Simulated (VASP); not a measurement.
All values below come from PBE GGA, VASP's PBE PAW potentials (set 64) (plane waves; VASP).

A VASP calculation is set up with these files.

### POSCAR
```
TlCl
1.0
  3.8400000000   0.0000000000   0.0000000000
  0.0000000000   3.8400000000   0.0000000000
  0.0000000000   0.0000000000   3.8400000000
Tl Cl
1 1
Cartesian
  0.0000000000   0.0000000000   0.0000000000
  1.9200000000   1.9200000000   1.9200000000
```

**KPOINTS**
```
Automatic
0
G
 5 5 5
0 0 0
```

**INCAR**
```
! general
SYSTEM =TlCl
PREC   =Accurate
ENCUT  =400
LREAL  =.FALSE.
LASPH  =.TRUE.

! electronic loop
EDIFF  =1E-6
NELM   =100
ALGO   =Normal
LMAXMIX=4

! smearing
ISMEAR =0
SIGMA  =0.05

! functional
GGA    =PE

! ions
ISIF   =2

! output
LWAVE  =.FALSE.
LCHARG =.FALSE.
```

POTCAR, in this order: Tl_d Cl (PBE.64 set). Program: vasp_std.

Output of the run:

File OUTCAR:
```
 ion  position               nearest neighbor table
   1  0.000  0.000  0.000-   2 3.33   2 3.33   2 3.33   2 3.33   2 3.33   2 3.33   2 3.33   2 3.33
  LATTYP: Found a simple cubic cell.
 ALAT       =     3.8400000000
 Subroutine PRICEL returns:
 Original cell was already a primitive cell.
 Subroutine GETGRP returns: Found 48 space group operations
The static configuration has the point symmetry O_h .
The dynamic configuration has the point symmetry O_h .
 Subroutine INISYM returns: Found 48 space group operations
 Subroutine IBZKPT returns following result:
 Found     10 irreducible k-points:

 Following reciprocal coordinates:
            Coordinates               Weight
  0.000000  0.000000  0.000000      1.000000
  0.200000  0.000000  0.000000      6.000000
  0.400000  0.000000  0.000000      6.000000
  0.200000  0.200000  0.000000     12.000000
  0.400000  0.200000  0.000000     24.000000
  0.400000  0.400000  0.000000     12.000000
  0.200000  0.200000  0.200000      8.000000
  0.400000  0.200000  0.200000     24.000000
  0.400000  0.400000  0.200000     24.000000
  0.400000  0.400000  0.400000      8.000000
   k-points           NKPTS =     10   k-points in BZ     NKDIM =     10   number of bands    NBANDS=     14
   number of dos      NEDOS =    301   number of ions     NIONS =      2
   total plane-waves  NPLWV =  21952
   dimension x,y,z NGX =    28 NGY =   28 NGZ =   28
   dimension x,y,z NGXF=    56 NGYF=   56 NGZF=   56
   ions per type =               1   1
   PREC   = accura    normal or accurate (medium, high low for compatibility)
   ISTART =      0    job   : 0-new  1-cont  2-samecut
   ICHARG =      2    charge: 1-file 2-atom 10-const
   ISPIN  =      1    spin polarized calculation?
   LNONCOLLINEAR =      F non collinear calculations
   LSORBIT =      F    spin-orbit coupling
   INIWAV =      1    electr: 0-lowe 1-rand  2-diag
   ENCUT  =  400.0 eV  29.40 Ry    5.42 a.u.   6.26  6.26  6.26*2*pi/ulx,y,z
   NELM   =    100;   NELMIN=  2; NELMDL= -5     # of ELM steps
...
```

File OSZICAR:
```
       N       E                     dE             d eps       ncg     rms          rms(c)
DAV:   1     0.869007420051E+02    0.86901E+02   -0.90177E+03   296   0.101E+03
DAV:   2    -0.282310939284E+01   -0.89724E+02   -0.86960E+02   358   0.228E+02
DAV:   3    -0.639165914729E+01   -0.35685E+01   -0.35635E+01   292   0.424E+01
DAV:   4    -0.641884994163E+01   -0.27191E-01   -0.27190E-01   352   0.455E+00
DAV:   5    -0.641919850259E+01   -0.34856E-03   -0.34856E-03   310   0.481E-01    0.321E+00
DAV:   6    -0.603457519710E+01    0.38462E+00   -0.77423E-01   316   0.519E+00    0.208E+00
DAV:   7    -0.600795099716E+01    0.26624E-01   -0.16279E-01   298   0.209E+00    0.127E+00
DAV:   8    -0.600735151540E+01    0.59948E-03   -0.22685E-02   292   0.117E+00    0.206E-01
DAV:   9    -0.600683830453E+01    0.51321E-03   -0.23938E-03   334   0.288E-01    0.101E-01
DAV:  10    -0.600704119082E+01   -0.20289E-03   -0.61984E-04   286   0.142E-01    0.338E-02
DAV:  11    -0.600703274652E+01    0.84443E-05   -0.38014E-05   352   0.471E-02    0.111E-02
DAV:  12    -0.600703287838E+01   -0.13186E-06   -0.47715E-06   286   0.169E-02
   1 F= -.60070329E+01 E0= -.60070329E+01  d E =-.120936E-15
```

File OUTCAR:
```
------------------------ aborting loop because EDIFF is reached ----------------------------------------
  FORCE on cell =-STRESS in cart. coord.  units (eV):
  Direction    XX          YY          ZZ          XY          YZ          ZX
  --------------------------------------------------------------------------------------
  Total        0.3722552      0.3722552      0.3722552     -0.0000000      0.0000000     -0.0000000
  in kB       10.5331344     10.5331344     10.5331344     -0.0000000      0.0000000     -0.0000000
  external PRESSURE =      10.5331344 kB  Pullay stress =       0.0000000 kB
  volume of cell :       56.62
      direct lattice vectors                 reciprocal lattice vectors
     3.840000000  0.000000000  0.000000000     0.260416667  0.000000000  0.000000000
     0.000000000  3.840000000  0.000000000     0.000000000  0.260416667  0.000000000
     0.000000000  0.000000000  3.840000000     0.000000000  0.000000000  0.260416667
  FREE ENERGIE OF THE ION-ELECTRON SYSTEM (eV)
  ---------------------------------------------------
  free  energy   TOTEN  =        -6.0070328784 eV

  energy  without entropy=       -6.0070328784  energy(sigma->0) =       -6.00703288
```
(Selected blocks of OUTCAR.)

The compound is TlCl in the CsCl type structure. The cell was not relaxed at this level.
